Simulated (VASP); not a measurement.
# CsLuO3 (Pm-3m) in VASP: single point with LDA

Aim: the single point of CsLuO3 with LDA.

All numbers are computed with VASP 6.6.1; they aren't measurements. Logs are shortened: lines on timing, memory, paths and dates and some standing lists are left out, and cuts for length are marked.

### Step 1. The cell of the first run

It takes space group Pm-3m (No. 221, cubic). Conventional cell: a = 4.286 Å, b = 4.286 Å, c = 4.286 Å, α = 90.00°, β = 90.00°, γ = 90.00°. Within 4.0 Å of Cs (site symmetry m-3m) lie 12 O at 3.03 Å and 8 Lu at 3.71 Å. Within 2.8 Å of Lu (site symmetry m-3m) lie 6 O at 2.14 Å. Within 2.8 Å of O (site symmetry 4/mmm) lie 2 Lu at 2.14 Å.

### Step 2. Single point, LDA

Input file INCAR:

```
  PREC = Accurate
  ENCUT = 600
  EDIFF = 1E-6
  ISMEAR = -1
  SIGMA = 0.05
  LREAL = F
  LASPH = T
  NELM = 120
  ALGO = Normal
  ISIF = 2
  LWAVE = F
  LCHARG = T
  GGA = CA
  LELF = T
  LVHAR = T
  NBANDS = 34
  GGA_COMPAT = F
```

Input file KPOINTS:

```
regular mesh
0
Gamma
  5 5 5
```

Input file POSCAR:

```
CsLuO3
1.0
    4.2864945057      0.0000000000      0.0000000000
    0.0000000000      4.2864945057      0.0000000000
    0.0000000000      0.0000000000      4.2864945057
Cs Lu O
1 1 3
Direct
    0.0000000000      0.0000000000      0.0000000000
    0.5000000000      0.5000000000      0.5000000000
    0.5000000000      0.5000000000      0.0000000000
    0.0000000000      0.5000000000      0.5000000000
    0.5000000000      0.0000000000      0.5000000000
```

Potentials or basis: VASP PAW PBE potentials, release 64 (Cs_sv, Lu, O).

Started as:

```console
cat potpaw_PBE.64/Cs_sv/POTCAR potpaw_PBE.64/Lu/POTCAR potpaw_PBE.64/O/POTCAR > POTCAR
mpirun -np 1 vasp_std > vasp.out
```

OUTCAR:

```text
PREC = Accurate
   ENCUT = 600
   EDIFF = 1E-6
   ISMEAR = -1
   LREAL = F
   LASPH = T
   NELM = 120
   ISIF = 2
   GGA = CA

 ion  position               nearest neighbor table
   1  0.000  0.000  0.000-
   2  0.500  0.500  0.500-   3 2.14   4 2.14   5 2.14   3 2.14   5 2.14   4 2.14
   3  0.500  0.500  0.000-   2 2.14   2 2.14
   4  0.000  0.500  0.500-   2 2.14   2 2.14
   5  0.500  0.000  0.500-   2 2.14   2 2.14

  LATTYP: Found a simple cubic cell.
 ALAT       =     4.2864945057

  Lattice vectors:

 A1 = (   4.2864945057,   0.0000000000,   0.0000000000)
 A2 = (   0.0000000000,   4.2864945057,   0.0000000000)
 A3 = (   0.0000000000,   0.0000000000,   4.2864945057)

Analysis of symmetry for initial positions (statically):
=====================================================================
 Subroutine PRICEL returns:
 Original cell was already a primitive cell.

 Routine SETGRP: Setting up the symmetry group for a
 simple cubic supercell.

 Subroutine GETGRP returns: Found 48 space group operations
 (whereof 48 operations were pure point group operations)
 out of a pool of 48 trial point group operations.

The static configuration has the point symmetry O_h .

Analysis of symmetry for dynamics (positions and initial velocities):
=====================================================================
 Subroutine PRICEL returns:
 Original cell was already a primitive cell.

 Routine SETGRP: Setting up the symmetry group for a
 simple cubic supercell.

 Subroutine GETGRP returns: Found 48 space group operations
 (whereof 48 operations were pure point group operations)
 out of a pool of 48 trial point group operations.

The dynamic configuration has the point symmetry O_h .

 Subroutine INISYM returns: Found 48 space group operations
 (whereof 48 operations are pure point group operations),
 and found     1 'primitive' translations

----------------------------------------------------------------------------------------

                                     Primitive cell

  volume of cell :      78.7602

  direct lattice vectors                    reciprocal lattice vectors
     4.286494506  0.000000000  0.000000000     0.233290862  0.000000000  0.000000000
     0.000000000  4.286494506  0.000000000     0.000000000  0.233290862  0.000000000
     0.000000000  0.000000000  4.286494506     0.000000000  0.000000000  0.233290862

  length of vectors
     4.286494506  4.286494506  4.286494506     0.233290862  0.233290862  0.233290862

  position of ions in fractional coordinates (direct lattice)
     0.000000000  0.000000000  0.000000000
     0.500000000  0.500000000  0.500000000
     0.500000000  0.500000000  0.000000000
     0.000000000  0.500000000  0.500000000
     0.500000000  0.000000000  0.500000000

  ion indices of the primitive-cell ions
   primitive index   ion index
                 1           1
                 2           2
                 3           3
                 4           4
                 5           5

----------------------------------------------------------------------------------------

 KPOINTS: regular mesh

Automatic generation of k-mesh.
 Grid dimensions read from file:
 generate k-points for:    5    5    5

 Generating k-lattice:

  Cartesian coordinates                     Fractional coordinates (reciprocal lattice)
     0.046658172  0.000000000  0.000000000     0.200000000  0.000000000  0.000000000
     0.000000000  0.046658172  0.000000000     0.000000000  0.200000000  0.000000000
     0.000000000  0.000000000  0.046658172     0.000000000  0.000000000  0.200000000

  Length of vectors
     0.046658172  0.046658172  0.046658172

  Shift w.r.t. Gamma in fractional coordinates (k-lattice)
     0.000000000  0.000000000  0.000000000

 Subroutine IBZKPT returns following result:
 ===========================================

 Found     10 irreducible k-points:

 Following reciprocal coordinates:
            Coordinates               Weight
  0.000000  0.000000  0.000000      1.000000
  0.200000  0.000000  0.000000      6.000000
  0.400000  0.000000  0.000000      6.000000
  0.200000  0.200000  0.000000     12.000000
  0.400000  0.200000  0.000000     24.000000
  0.400000  0.400000  0.000000     12.000000
  0.200000  0.200000  0.200000      8.000000
  0.400000  0.200000  0.200000     24.000000
  0.400000  0.400000  0.200000     24.000000
  0.400000  0.400000  0.400000      8.000000
   k-points           NKPTS =     10   k-points in BZ     NKDIM =     10   number of bands    NBANDS=     34
   number of dos      NEDOS =    301   number of ions     NIONS =      5
   total plane-waves  NPLWV =  46656
   dimension x,y,z NGX =    36 NGY =   36 NGZ =   36
   dimension x,y,z NGXF=    72 NGYF=   72 NGZF=   72
   ions per type =               1   1   3
   NGX,Y,Z   is equivalent  to a cutoff of  13.96, 13.96, 13.96 a.u.
   NGXF,Y,Z  is equivalent  to a cutoff of  27.92, 27.92, 27.92 a.u.
 SYSTEM =  unknown system
   PREC   = accura    normal or accurate (medium, high low for compatibility)
   ISTART =      0    job   : 0-new  1-cont  2-samecut
   ICHARG =      2    charge: 1-file 2-atom 10-const
   ISPIN  =      1    spin polarized calculation?
   LNONCOLLINEAR =      F non collinear calculations
   LSORBIT =      F    spin-orbit coupling
   LASPH  =      T    aspherical Exc in radial PAW
   ENCUT  =  600.0 eV  44.10 Ry    6.64 a.u.   8.56  8.56  8.56*2*pi/ulx,y,z
   NELM   =    120;   NELMIN=  2; NELMDL= -5     # of ELM steps
   EDIFF  = 0.1E-05   stopping-criterion for ELM
   LREAL  =      F    real-space projection
   EDIFFG = 0.1E-04   stopping-criterion for IOM
   NSW    =      0    number of steps for IOM
   IBRION =     -1    ionic relax: 0-MD 1-quasi-New 2-CG
   NFREE  =      0    steps in history (QN), initial steepest desc. (CG)
   ISIF   =      2    stress and relaxation
   ISYM   =      2    0-nonsym 1-usesym 2-fastsym
   POTIM  = 0.5000    time-step for ionic-motion
   TEBEG  =    0.0;   TEEND  =   0.0 temperature during run
   PSTRESS=    0.0 pullay stress
   NELECT =      52.0000    total number of electrons
   NUPDOWN=      -1.0000    fix difference up-down
   EMIN   =  10.00;   EMAX   =-10.00  energy-range for DOS
   EFERMI =   0.00;   METHOD = LEGACY
   ISMEAR =    -1;   SIGMA  =   0.05  broadening in eV -4-tet -1-fermi 0-gaus
   EFERMI_NEDOS =   21; number of points for ismear=-14 and -15
   IALGO  =     38    algorithm
   IMIX   =      4    mixing-type and parameters
     AMIX     =   0.40;   BMIX     =  1.00
     AMIX_MAG =   1.60;   BMIX_MAG =  1.00
  volume/ion in A,a.u.               =      15.75       106.30
  Fermi-wavevector in a.u.,A,eV,Ry     =   1.425521  2.693844 27.648544  2.032111
  Thomas-Fermi vector in A             =   2.545896
   LORBIT       =      0    0 simple, 1 ext, 2 COOP (PROOUT), +10 PAW based schemes
   GGA     = CA    functional components
   LHFCALC =     F    Hartree Fock is set to
   AEXX    =    0.0000 exact exchange contribution
   IVDW    =     0    specifies the selected vdW correction
   LEPSILON=     F    determine dielectric tensor
   LRPA    =     F    only Hartree local field effects (RPA)
 non-spin polarized calculation
  energy-cutoff  :      600.00
  volume of cell :       78.76
 maximum number of plane-waves:      2652
 NGX is ok and might be reduce to    36
   NGX = 17   NGY = 17   NGZ = 17

 number of electron      52.0000010 magnetization

 Free energy of the ion-electron system (eV)
  ---------------------------------------------------
  ext. energy  EPLUGINS =         0.00000000
  ---------------------------------------------------
  free energy    TOTEN  =       -32.89383273 eV

  energy without entropy =      -32.81162551  energy(sigma->0) =      -32.85272912

 E-fermi :   0.2278     XC(G=0): -11.2651

 val. band max:        0.2048013141   @ k =   0.2000   0.2000   0.2000
 cond. band min:       0.2294700731   @ k =   0.4000   0.4000   0.4000
 fundamental gap:      0.0246687590
 Fermi energy:         0.2277903707

 k-point     1 :       0.0000    0.0000    0.0000
  band No.  band energies     occupation
      1     -52.4360      2.00000
      2     -23.4213      2.00000
      3     -23.4213      2.00000
      4     -23.4213      2.00000
      5     -18.2124      2.00000
      6     -15.3277      2.00000
[... 26 lines left out ...]
     33       7.3222      0.00000
     34      10.8350      0.00000

 k-point     2 :       0.2000    0.0000    0.0000
  band No.  band energies     occupation
      1     -52.4357      2.00000
      2     -23.5122      2.00000
      3     -23.4193      2.00000
      4     -23.4193      2.00000
      5     -18.1192      2.00000
      6     -15.4097      2.00000
[... 26 lines left out ...]
     33       8.1973      0.00000
     34      10.8116      0.00000

 k-point     3 :       0.4000    0.0000    0.0000
  band No.  band energies     occupation
      1     -52.4352      2.00000
      2     -23.6507      2.00000
      3     -23.4161      2.00000
      4     -23.4161      2.00000
      5     -17.9608      2.00000
      6     -15.5970      2.00000
[... 26 lines left out ...]
     33      10.0008      0.00000
     34      10.7294      0.00000
[... 186 lines left out ...]
 k-point     9 :       0.4000    0.4000    0.2000
  band No.  band energies     occupation
      1     -52.4340      2.00000
      2     -23.6385      2.00000
      3     -23.6372      2.00000
      4     -23.4990      2.00000
      5     -17.8464      2.00000
      6     -15.0768      2.00000
[... 26 lines left out ...]
     33      10.6051      0.00000
     34      10.7557      0.00000

 k-point    10 :       0.4000    0.4000    0.4000
  band No.  band energies     occupation
      1     -52.4335      2.00000
      2     -23.6343      2.00000
      3     -23.6331      2.00000
      4     -23.6331      2.00000
      5     -17.8063      2.00000
      6     -14.5549      2.00000
[... 26 lines left out ...]
     33       9.9303      0.00000
     34      11.8250      0.00000

------------------------ aborting loop because EDIFF is reached ----------------------------------------

  FORCE on cell =-STRESS in cart. coord.  units (eV):
  Direction    XX          YY          ZZ          XY          YZ          ZX
  --------------------------------------------------------------------------------------
  -------------------------------------------------------------------------------------
  Total        0.6044618      0.6044618      0.6044618      0.0000000      0.0000000     -0.0000000
  in kB       12.2962488     12.2962488     12.2962488      0.0000000      0.0000000     -0.0000000
  external PRESSURE =      12.2962488 kB  Pullay stress =       0.0000000 kB

 VOLUME and BASIS-vectors are now :
 -----------------------------------------------------------------------------
  energy-cutoff  :      600.00
  volume of cell :       78.76
      direct lattice vectors                 reciprocal lattice vectors
     4.286494506  0.000000000  0.000000000     0.233290862  0.000000000  0.000000000
     0.000000000  4.286494506  0.000000000     0.000000000  0.233290862  0.000000000
     0.000000000  0.000000000  4.286494506     0.000000000  0.000000000  0.233290862

 POSITION                                       TOTAL-FORCE (eV/Angst)
 -----------------------------------------------------------------------------------
      0.00000      0.00000      0.00000         0.000000      0.000000      0.000000
      2.14325      2.14325      2.14325         0.000000      0.000000      0.000000
      2.14325      2.14325      0.00000         0.000000      0.000000      0.000000
      0.00000      2.14325      2.14325         0.000000      0.000000      0.000000
      2.14325      0.00000      2.14325         0.000000      0.000000      0.000000
 -----------------------------------------------------------------------------------
    total drift:                                0.000000      0.000000      0.000000

  FREE ENERGIE OF THE ION-ELECTRON SYSTEM (eV)
  ---------------------------------------------------
  free  energy   TOTEN  =       -32.8938327301 eV

  energy  without entropy=      -32.8116255083  energy(sigma->0) =      -32.85272912
```

Run time: 33 s. Hardware: 1 thread of Intel Xeon 8481C, shared host; peak memory 0.2 GiB.

What came out:

```
Free energy            : -32.8938 eV
Pressure               : 1.2 GPa
Band gap on the k mesh : zero (bands 26 and 27 overlap by 0.55 eV)
```

Levels at points of the mesh, in eV from the Fermi level:
```
           k point  band 21  band 22  band 23  band 24  band 25  band 26  band 27  band 28  band 29  band 30
(0.00, 0.00, 0.00)    -0.63    -0.46    -0.46    -0.46     0.43     0.43     0.43     5.71     5.71     5.71
```

Caveat: the PAW data sets were made with another functional, which shifts forces and pressure a little; spin-orbit coupling is left out, which moves the levels of the heavy elements.

The gap in the log of VASP goes by the Fermi energy; the results here count the filled bands.